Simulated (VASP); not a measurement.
Data:

```xyz
4
Lattice="3.8401 0.0000 0.0000 -1.9201 3.3256 0.0000 0.0000 0.0000 5.0467" Properties=species:S:1:pos:R:3 pbc="T T T"
H      0.0000     2.2171     0.8907
H      1.9201     1.1085     4.1559
H      1.9201     1.1085     3.4141
H      0.0000     2.2171     1.6326
```

Calculation: PBEsol GGA, VASP's PBE PAW potentials (set 64) (plane waves; VASP). Numerical set-up: 300 eV cut-off, 5×5×4 Γ-centred mesh, Gaussian smearing of 0.010 eV, potentials H.

At this cut-off the stress carries a Pulay error, which pulls relaxed volumes low. Energy and stress use the plane-wave basis of the starting cell.

Q: The ions, cell shape and volume are relaxed. What does this cell relax into?

A: 
```xyz
4
Lattice="3.1839 0.0000 0.0000 -1.5919 2.7573 0.0000 0.0000 0.0000 4.2667" Properties=species:S:1:pos:R:3 pbc="T T T"
H      0.0000     1.8382     0.6863
H      1.5919     0.9191     3.5804
H      1.5919     0.9191     2.8196
H      0.0000     1.8382     1.4471
```
Space group P6_3/mmc (194), at a tolerance of 0.03 Å.

Q: How do energy and volume change from the first to the last step?

A: The energy (σ→0) changes by -47.9 meV/atom and the volume by -41.9 %, in 19 ionic steps.

```tsv
step	E(σ→0) (eV)	max force (eV/Å)	pressure (GPa)	volume (Å³)
1	-12.9644	0.626	-0.88	64.45
2	-12.9264	1.223	-3.30	63.63
3	-12.9782	0.068	-1.74	64.18
4	-12.9939	0.062	-1.69	62.64
5	-13.0372	0.029	-1.52	58.16
6	-13.1050	0.088	-0.97	49.85
7	-13.1447	0.573	1.54	35.68
8	-13.1515	0.208	0.88	34.94
9	-13.1520	0.081	0.64	34.67
10	-13.1520	0.089	0.67	34.69
11	-13.1525	0.077	0.60	34.83
12	-13.1537	0.038	0.43	35.27
13	-13.1553	0.037	0.10	36.15
14	-13.1549	0.179	-0.48	37.96
15	-13.1557	0.093	-0.14	36.87
16	-13.1560	0.007	-0.01	37.29
17	-13.1560	0.002	0.00	37.33
18	-13.1561	0.001	0.00	37.36
19	-13.1561	0.009	-0.05	37.46
```

The structure comes from a computed database's H2 entry (P6_3/mmc); how it stands against other phases isn't given here. This run relaxes it. Symmetry was kept, so distortions that lower it aren't found. The k-mesh is coarse (spacing up to 0.46 per Å, 2π included), so the numbers may not be converged in it. The run is one of a series of settings (EDIFFG = -0.01, IBRION = 2, ISIF = 3, NSW = 50 against the base run), some of them coarse on purpose.
